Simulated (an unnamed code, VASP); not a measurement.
## SiTe2: VASP beside the unnamed code

Wanted: the spread between two codes on one cell, functional and k mesh. The cell is generated by rule, not measured, and may not be a known phase. The cell is taken from a series of runs on this material, whose earlier steps may have relaxed, scaled, displaced or heated it; both programs get it as it stands.

Method: plane waves, with VASP 6.6.1 beside it; r2SCAN, in the unnamed code.

The structure was built from a prototype and need not be the compound's stable phase.

### 1. Starting point

It takes space group Amm2 (No. 38, orthorhombic). The conventional cell has a = 4.022 Å, b = 9.169 Å, c = 9.169 Å, α = 90.00°, β = 90.00°, γ = 90.00°. Nearest to Si lie 6 Te at 2.61 to 2.82 Å. Si has 5 Te at 2.39 to 2.77 Å nearest. Nearest to Te lie 3 Si at 2.77 to 2.79 Å. Nearest to Te lie 2 Si at 2.61 Å. Te has 3 Si at 2.39 to 2.82 Å nearest. Farther neighbours and most contacts between anions are not listed.

### 2. The unnamed code: single point, r2SCAN, pair 1

The unnamed code runs on its default PAW (the set named soft_2) files.

With cell and atoms fixed, the geometry can't cause a difference; cores, projectors, grids and the points listed under the comparison can.

File input.yaml:

```yaml
crystal:
  lattice:
    - [6.4836180842, 0.0, 0.0]
    - [0.0, 6.4836180842, 0.0]
    - [0.0, 0.0, 4.0218749053]
  atoms:
    - { symbol: Si, position: [-0.0247365386, 0.0247365386, 0.0] }
    - { symbol: Si, position: [0.4509227645, 0.5490772355, 0.5] }
    - { symbol: Te, position: [0.3179493709, 0.2860647691, 0.0] }
    - { symbol: Te, position: [0.7139352309, 0.6820506291, 0.0] }
    - { symbol: Te, position: [0.7941880443, 0.2058119557, 0.5] }
    - { symbol: Te, position: [0.1901739043, 0.8098260957, 0.5] }
kpoints:
  mp_grid: { grid: [6, 6, 12] }
hamiltonian:
  xc: r2scan
scf:
  occupations: { method: methfessel_paxton, width: 0.2 }
output:
  forces: true
  stress: true
  eigenvalues: true
```

Run with:

```console
$ dft run input.yaml --threads 8 --pin off --max-ram 14336MiB --backend cpu --events-out ev --progress --plain --runs-dir out
```

Numbers of over 12 decimals in the logs are rounded to 6 here.

The program printed:

```text
Engine: dft, aarch64-unknown-linux-gnu
Pseudopotentials: kind: paw
Pseudopotential: Si, paw, valence charge 4, recommended cutoff 500 eV (meta_gga), Si.paw
Pseudopotential: Te, paw, valence charge 16, recommended cutoff 500 eV (meta_gga), Te.paw
Functional definition: r2SCAN
  parameter k0 = 0.174
  parameter k1 = 0.065
  parameter a1 = 4.9479
  exchange = r2scan_x(k0 = k0, k1 = k1, a1 = a1)
  correlation = r2scan_c
Crystal: 6 atoms, lattice volume = 169.069 Å³
Basis set: ecut = 500 eV, 4307 PW (Γ), exchange–correlation on 192×192×120 points (64 copies of the dense FFT grid, shifted against one another)
Bands: 44, of which v1, the nominal top of the filled ones, is band 36 counted from 1 (35 counted from 0)
Symmetry: 4 space group operations
Space group: Amm2 (ITA 38), of the structure as read, at distance tolerance 5.5e-5 Å
k-points: 91 of 432 (time reversal used)
Non-local potential: Si, projectors of the file, l = 0: 2, l = 1: 2, l = 2: 2
Non-local potential: Te, projectors of the file, l = 0: 2, l = 1: 2, l = 2: 2, l = 3: 2
PAW form: soft (Blöchl's): semilocal exchange-correlation on the pseudo side does not see the compensation charge
PAW frozen core: Si, regenerated for the run's functional (the file was generated under x = pbe(κ = 0.804, μ = 0.219515), c = pbe(β = 0.066725))
PAW frozen core: Te, regenerated for the run's functional (the file was generated under x = pbe(κ = 0.804, μ = 0.219515), c = pbe(β = 0.066725))
PAW one-centre angular grid: Si, 302 points (default); XC on 160 Gauss nodes
PAW one-centre angular grid: Te, 590 points (default); XC on 160 Gauss nodes
Initial density: superposition of atomic densities (neutral atoms: chi_scale 0, normalization atom), corrected by the library's trained network
Initial wavefunctions: pseudopotential atomic-orbital guess
Functional: x = r2scan, c = r2scan; τ floored in thin density (d = 2e-4 eV/Å³)
SCF iter   1: F=—  HF=-29255.689999 eV  |F-HF|=—  |Δ(HF+E_count)|=         —  Δρ=5.48e-3  dr2=1.08e-1  dr2_τ=9.94e-3  ethr=1.77e-3  ⟨swp⟩=7.3  Hψ=16929  notcnv=0
preconditioner: auto → Kerker (q_TF=auto, 2.366 Å⁻¹)  [metal: Δε(μ)=0.016 eV  Ē_g=8.757 eV  σ=0.200 eV  W_gap=0.07  n_scr=38 (ndim 8)  ℏωp=16.2 eV  f_vac=0.001  D(μ)=3.23/eV (n_scr^D=18)]
SCF iter   2: F=—  HF=-29255.723832 eV  |F-HF|=—  |Δ(HF+E_count)|=   3.38e-2  S|Δr|=    0.00e0  Δρ=3.31e-3  dr2=3.62e-2  dr2_τ=1.20e-4  ethr=1.51e-4  ⟨swp⟩=2.2  Hψ=5389  notcnv=0
SCF iter   3: F=—  HF=-29255.718165 eV  |F-HF|=—  |Δ(HF+E_count)|=   5.67e-3  S|Δr|=    0.00e0  Δρ=6.21e-4  dr2=8.75e-4  dr2_τ=1.66e-5  ethr=5.02e-5  ⟨swp⟩=2.0  Hψ=4922  notcnv=0
SCF iter   4: F=—  HF=-29255.718255 eV  |F-HF|=—  |Δ(HF+E_count)|=   9.05e-5  S|Δr|=    0.00e0  Δρ=2.78e-4  dr2=2.76e-4  dr2_τ=1.57e-6  ethr=1.22e-6  ⟨swp⟩=2.0  Hψ=5336  notcnv=0
SCF iter   5: F=—  HF=-29255.718290 eV  |F-HF|=—  |Δ(HF+E_count)|=   3.45e-5  S|Δr|=    0.00e0  Δρ=1.03e-4  dr2=4.86e-5  dr2_τ=3.36e-7  ethr=3.83e-7  ⟨swp⟩=2.0  Hψ=4587  notcnv=0
SCF iter   6: F=—  HF=-29255.718322 eV  |F-HF|=—  |Δ(HF+E_count)|=   3.19e-5  S|Δr|=    0.00e0  Δρ=3.53e-5  dr2=4.18e-6  dr2_τ=3.04e-8  ethr=6.75e-8  ⟨swp⟩=2.0  Hψ=5312  notcnv=0
SCF iter   7: F=—  HF=-29255.718323 eV  |F-HF|=—  |Δ(HF+E_count)|=   1.04e-6  S|Δr|=    0.00e0  Δρ=1.33e-5  dr2=3.73e-7  dr2_τ=5.08e-9  ethr=5.80e-9  ⟨swp⟩=2.0  Hψ=5334  notcnv=0
SCF iter   8: F=-29255.718323 eV  HF=-29255.718323 eV  |F-HF|=1.40e-9  |Δ(HF+E_count)|=   3.30e-8  S|Δr|=    0.00e0  Δρ=4.46e-6  dr2=5.20e-8  dr2_τ=4.33e-10  ethr=1.39e-10  ⟨swp⟩=11.7  Hψ=19924  notcnv=0
SCF 1 converged in 8 iterations: F = -29255.718323 eV  dr2 = 5.20e-8
  greatest PAW one-centre occupation: 0.997 electrons in one spin orbital (limit 2), on the Te atom at site 4 (counted from 0), in its partial waves of l = 2
SCF converged after 8 iterations
Stability not checked: this state was not tested for a lower state beside it, because cold or Methfessel-Paxton smearing, or corrected tetrahedra, fill the levels in a way that the test cannot read (fill_not_monotonic; see scf.lower_state_search)
Free energy (F): -29255.718323 eV
Harris-Foulkes:  -29255.718323 eV  (|F-HF|=1.40e-9)
Internal energy: -29255.715412 eV  (E = F + TS)
E sigma→0 (E₀):  -29255.717595 eV
Entropy (-TS):   -0.002911 eV (-0.485 meV/atom)
Fermi energy:    8.400431 eV
--- Per-component energies (eV) ---
  E_band       = -1083.201707
  E_kinetic    = 801.800882
  E_local      = -5266.793558  (includes V_loc(G=0)·N_el)
  E_nonlocal   = -1193.386522
  E_hartree    = 3329.845557
  E_xc         = -562.754995
  E_vxc        = -545.345230  (∫ρ·V_xc dr)
  E_paw        = -19784.153273  (= ΣΔE_a)
  E_vpaw       = -1570.515947  (= ΣTr[D̂ρ^β])
  E_aug_tail   = -0.000142  (compensation charges beyond the density's cutoff)
  E_vtau       = 31.345255  (kinetic-family band-sum trace: ∫τ·v_τ [+ j·A + Jᵃ·Aᵃ] dr)
  E_ewald      = -6581.259915
  E_core_change = 0.986556  (= ΣΔE_core)
  E_smearing   = -0.002911  (= −TS)
  E_closure    = 0.000000  (closes the sum)
  Σ components = -29255.718323   (vs F -29255.718323, Δ=0.00e0)
--- Forces (eV/Å), atoms counted from 1 ---
  atom   1  Si     0.04896308    -0.04896308     0.00000000
  atom   2  Si     1.01631759    -1.01631759     0.00000000
  atom   3  Te     0.18563286     0.16041036     0.00000000
  atom   4  Te    -0.16041036    -0.18563286     0.00000000
  atom   5  Te     0.01480323    -0.01480323     0.00000000
  atom   6  Te    -1.10534848     1.10534848     0.00000000
  max |Σ_I F_I| component: 4.21e-5 eV/Å
--- Stress (GPa, compression-positive) ---
        1.934373      -3.838200       0.000000
       -3.838200       1.934373       0.000000
        0.000000       0.000000      -0.293493
  P = ⅓ Tr σ = 1.1918 GPa (11.918 kbar)
--- Band table (eV; the first three rows and the last of 91) ---
  k-point 0: bands = [... 32 lower, 7.4200, 7.5487, 8.1889, 8.5141, 9.0013, 9.2364, 10.5585, 10.5867, ... 4 higher]
  k-point 1: bands = [... 32 lower, 7.0445, 7.8751, 8.4396, 8.5379, 9.1424, 9.3138, 10.6856, 10.8783, ... 4 higher]
  k-point 2: bands = [... 32 lower, 6.1534, 8.1573, 8.3271, 8.6319, 8.8233, 10.1539, 10.8810, 11.4876, ... 4 higher]
  k-point 90: bands = [... 32 lower, 7.0216, 7.3288, 7.5210, 7.5277, 8.1077, 8.4339, 11.2365, 11.4901, ... 4 higher]
```

Elapsed: 25 s, on 8 threads of Arm Neoverse N1, shared host; peak memory 1.2 GiB.

In the SCF lines HF is the Harris–Foulkes energy and dr2 the Hartree energy of the density residual, in eV; the loop may stop once dr2 is under the threshold and the program's other checks hold. Hψ counts applications of the Hamiltonian.

The run ends at a pressure of 1.19 GPa, with forces up to 1.6 eV/Å.

### 3. VASP: single point, r2SCAN, pair 1

The same cell, functional, mesh and smearing now go to VASP, with its own data sets.

Lines of VASP's logs that name or quote its potential files are left out.

File INCAR:

```
SYSTEM = SiTe2
PREC = Accurate
ENCUT = 550
EDIFF = 1E-06
NELM = 120
ISMEAR = 1
SIGMA = 0.2
LREAL = .FALSE.
ALGO = Normal
METAGGA = R2SCAN
LASPH = .TRUE.
NBANDS = 22
LORBIT = 11
LWAVE = .FALSE.
LCHARG = .FALSE.
ISIF = 2
GGA_COMPAT = .FALSE.
LMIXTAU = .TRUE.
KPAR = 2
```

File POSCAR:

```
SiTe2
1.0
    6.4836180842      0.0000000000      0.0000000000
    0.0000000000      6.4836180842      0.0000000000
    0.0000000000      0.0000000000      4.0218749053
Si Te
2 4
Direct
    0.9752634614      0.0247365386      0.0000000000
    0.4509227645      0.5490772355      0.5000000000
    0.3179493709      0.2860647691      0.0000000000
    0.7139352309      0.6820506291      0.0000000000
    0.7941880443      0.2058119557      0.5000000000
    0.1901739043      0.8098260957      0.5000000000
```

File KPOINTS:

```
Automatic mesh
0
Gamma
6 6 12
0 0 0
```

PAW data sets: Si and Te (PBE family, release 64).

Run with:

```console
$ mpirun -np 2 vasp_std
```

The program printed:

```text
[banner, memory and clock lines left out]
running    2 mpi-ranks, on    1 nodes
 distrk:  each k-point on    1 cores,    2 groups
 distr:  one band on    1 cores,    1 groups

 POSCAR found type information on POSCAR SiTe
 POSCAR found :  2 types and       6 ions
|                                                                             |
|               ----> ADVICE to this user running VASP <----                  |
|                                                                             |
|     You enforced a specific xc type in the INCAR file but a different       |
|     [... a line on the potential file left out ...]
|     I HOPE YOU KNOW WHAT YOU ARE DOING!                                     |
|                                                                             |

 LDA part: xc-table for (None), standard interpolation
 POSCAR, INCAR and KPOINTS ok, starting setup
 FFT: planning ... GRIDC
 FFT: planning ... GRID_SOFT
 FFT: planning ... GRID
 WAVECAR not read
 entering main loop
       N       E                     dE             d eps       ncg     rms          rms(c)
DAV:   1     0.423203176308E+02    0.42320E+02   -0.12583E+04  4004   0.127E+03
DAV:   2    -0.111569740322E+03   -0.15389E+03   -0.14673E+03  5148   0.179E+02
DAV:   3    -0.122294464522E+03   -0.10725E+02   -0.10324E+02  4996   0.494E+01
DAV:   4    -0.122537566299E+03   -0.24310E+00   -0.24191E+00  4928   0.866E+00
DAV:   5    -0.122545106783E+03   -0.75405E-02   -0.75385E-02  5542   0.157E+00    0.118E+01
DAV:   6    -0.118963322824E+03    0.35818E+01   -0.33893E-01  4478   0.461E+00    0.846E+00
DAV:   7    -0.115370674978E+03    0.35926E+01   -0.18498E+00  4742   0.705E+00    0.420E+00
DAV:   8    -0.117093488176E+03   -0.17228E+01   -0.47373E-01  4394   0.470E+00    0.705E-01
DAV:   9    -0.117391371393E+03   -0.29788E+00   -0.98891E-02  4790   0.216E+00    0.661E-01
DAV:  10    -0.117481968406E+03   -0.90597E-01   -0.45199E-02  4292   0.179E+00    0.317E-01
DAV:  11    -0.117474866519E+03    0.71019E-02   -0.56875E-03  4634   0.571E-01    0.232E-01
DAV:  12    -0.117481240273E+03   -0.63738E-02   -0.21182E-03  4520   0.393E-01    0.123E-01
DAV:  13    -0.117481737856E+03   -0.49758E-03   -0.13833E-04  4928   0.940E-02    0.855E-02
DAV:  14    -0.117482983055E+03   -0.12452E-02   -0.40883E-04  4250   0.173E-01    0.488E-02
DAV:  15    -0.117483091018E+03   -0.10796E-03   -0.59743E-05  4982   0.596E-02    0.207E-02
DAV:  16    -0.117483141970E+03   -0.50951E-04   -0.56509E-05  4220   0.668E-02    0.103E-02
DAV:  17    -0.117483150238E+03   -0.82687E-05   -0.56298E-06  4754   0.181E-02    0.537E-03
DAV:  18    -0.117483150150E+03    0.88707E-07   -0.27744E-07  2482   0.427E-03
   1 F= -.11748315E+03 E0= -.11748215E+03  d E =-.300972E-02
```

OUTCAR, selected parts (step 3):

```text
ion  position               nearest neighbor table
   1  0.975  0.025  0.000-   5 2.61   5 2.61   3 2.79   4 2.79   6 2.82   6 2.82
   2  0.451  0.549  0.500-   6 2.39   4 2.77   3 2.77   3 2.77   4 2.77   5 3.15
   3  0.318  0.286  0.000-   2 2.77   2 2.77   1 2.79   4 3.63
   4  0.714  0.682  0.000-   2 2.77   2 2.77   1 2.79   3 3.63
   5  0.794  0.206  0.500-   1 2.61   1 2.61   2 3.15   6 3.63
   6  0.190  0.810  0.500-   2 2.39   1 2.82   1 2.82   5 3.63

  LATTYP: Found a simple tetragonal cell.
 ALAT       =     6.4836180842
 C/A-ratio  =     0.6203133579

 Subroutine GETGRP returns: Found  4 space group operations
 (whereof  4 operations were pure point group operations)

The static configuration has the point symmetry C_2v.

 Found     91 irreducible k-points:

   k-points           NKPTS =     91   k-points in BZ     NKDIM =     91   number of bands    NBANDS=     22

   dimension x,y,z NGX =    50 NGY =   50 NGZ =   32
   dimension x,y,z NGXF=   100 NGYF=  100 NGZF=   64

   ENCUT  =  550.0 eV  40.42 Ry    6.36 a.u.  12.40 12.40  7.69*2*pi/ulx,y,z

   NELECT =      32.0000    total number of electrons

 k-points in reciprocal lattice and weights: Automatic mesh
   0.00000000  0.00000000  0.00000000       0.002
   0.16666667  0.00000000  0.00000000       0.009
   0.33333333  0.00000000  0.00000000       0.009
   0.50000000  0.00000000  0.00000000       0.005
   0.16666667  0.16666667  0.00000000       0.005
  -0.16666667  0.16666667  0.00000000       0.005
   0.33333333  0.16666667  0.00000000       0.009
  -0.16666667  0.33333333  0.00000000       0.009
   0.50000000  0.16666667  0.00000000       0.009
[...]
0.50000000  0.33333333  0.50000000       0.009
   0.50000000  0.50000000  0.50000000       0.002

 average (electrostatic) potential at core
       1 -87.4547       2 -87.4548       3 -93.3355       4 -93.3355       5 -93.2600
       6 -93.2991

 E-fermi :   6.0501

 k-point     1 :       0.0000    0.0000    0.0000
  band No.  band energies     occupation
    ...
     11       3.9318      2.00000
     12       4.6541      2.00000
     13       5.0745      2.00000
     14       5.1979      2.00000
     15       5.8429      2.05692
     16       6.1672      0.17292
     17       6.6465     -0.00021
     18       6.8923     -0.00000
     19       8.1986     -0.00000
     20       8.2343     -0.00000
    ...

 k-point     2 :       0.1667    0.0000    0.0000
  band No.  band energies     occupation
    ...
     12       4.3728      2.00000
     13       5.0455      2.00000
     14       5.3812      2.00002
     15       5.7703      2.06362
     16       6.0059      1.36405
     17       6.5346     -0.00325
     18       6.7803     -0.00000
     19       8.1235     -0.00000
     20       8.4860     -0.00000
     21       8.6947     -0.00000
    ...

 k-point     3 :       0.3333    0.0000    0.0000
  band No.  band energies     occupation
    ...
     12       3.7324      2.00000
     13       5.1203      2.00000
     14       5.2156      2.00000
     15       5.5422      2.00194
     16       5.9377      1.80458
     17       6.4521     -0.01547
     18       6.6779     -0.00008
     19       8.0485     -0.00000
     20       8.6664     -0.00000
     21       8.7254     -0.00000
    ...

  Total        2.0735846      2.0735846     -0.2744290     -4.0518230      0.0000000      0.0000000
  in kB       19.6502887     19.6502887     -2.6006213    -38.3970304      0.0000000      0.0000000
  external PRESSURE =      12.2333187 kB  Pullay stress =       0.0000000 kB

  energy-cutoff  :      550.00
  volume of cell :      169.07
      direct lattice vectors                 reciprocal lattice vectors
     6.483618084  0.000000000  0.000000000     0.154234871  0.000000000  0.000000000
     0.000000000  6.483618084  0.000000000     0.000000000  0.154234871  0.000000000
     0.000000000  0.000000000  4.021874905     0.000000000  0.000000000  0.248640254

 POSITION                                       TOTAL-FORCE (eV/Angst)
 -----------------------------------------------------------------------------------
      6.32324      0.16038      0.00000         0.058692     -0.058692      0.000000
      2.92361      3.56001      2.01094         1.024855     -1.024855      0.000000
      2.06146      1.85473      0.00000         0.184658      0.156692      0.000000
      4.62888      4.42216      0.00000        -0.156692     -0.184658      0.000000
      5.14921      1.33441      2.01094         0.000993     -0.000993      0.000000
      1.23301      5.25060      2.01094        -1.112505      1.112505      0.000000
 -----------------------------------------------------------------------------------
    total drift:                                0.000258     -0.000258     -0.000000

  FREE ENERGIE OF THE ION-ELECTRON SYSTEM (eV)
  ---------------------------------------------------
  free  energy   TOTEN  =      -117.4831501497 eV

  energy  without entropy=     -117.4801404329  energy(sigma->0) =     -117.48214691

 total charge
# of ion       s       p       d       tot
------------------------------------------
    1        0.793   0.706   0.000   1.499
    2        0.785   0.734   0.000   1.519
    3        1.406   1.933   0.039   3.377
    4        1.406   1.933   0.039   3.377
    5        1.405   1.966   0.044   3.415
    6        1.392   2.035   0.049   3.476
--------------------------------------------------
tot          7.185   9.307   0.170  16.662

[... 3 further parts left out ...]
```

The run ends at a pressure of 1.22 GPa, with forces up to 1.6 eV/Å.

### 4. Side by side

Known differences besides the potentials themselves: VASP keeps PBE cores, the unnamed code makes them for the functional; the data sets hold 72 valence electrons in the unnamed code (on its default PAW (the set named soft_2) files) and 32 in VASP; the cutoff is 500 eV in the unnamed code and 550 eV in VASP. Total energies have different zeros and are not compared.

The two programs side by side:

```tsv
quantity	unnamed code	VASP	difference
pressure (GPa)	1.19	1.22	-0.03
```

Forces (eV/Å; atoms numbered as in POSCAR):

```tsv
atom	unnamed code x, y, z	VASP x, y, z
Si1	0.049, -0.049, 0.000	0.059, -0.059, 0.000
Si2	1.016, -1.016, 0.000	1.025, -1.025, 0.000
Te3	0.186, 0.160, 0.000	0.185, 0.157, 0.000
Te4	-0.160, -0.186, 0.000	-0.157, -0.185, 0.000
Te5	0.015, -0.015, 0.000	0.001, -0.001, 0.000
Te6	-1.105, 1.105, 0.000	-1.113, 1.113, 0.000
```

The forces differ by 6.9 meV/Å r.m.s., which is 1.3 % of the r.m.s. force of 0.511 eV/Å (both taken over all components).

[end of part 1 of 2]

[Lines on the potential files, build, host, timing and source positions are cut from VASP's logs without a mark.]

[Logs are printed without paths, hosts, clocks, repeated set-up lines and the standing remarks that a program may print on its own settings, such as how far it seeks lower states.]

[Hosts, paths, dates, database ids (printed as entryN), source tags and the programs' standing remarks are cut or masked in the printed files.]

[VASP runs that did not converge can be left out without a line of their own.]
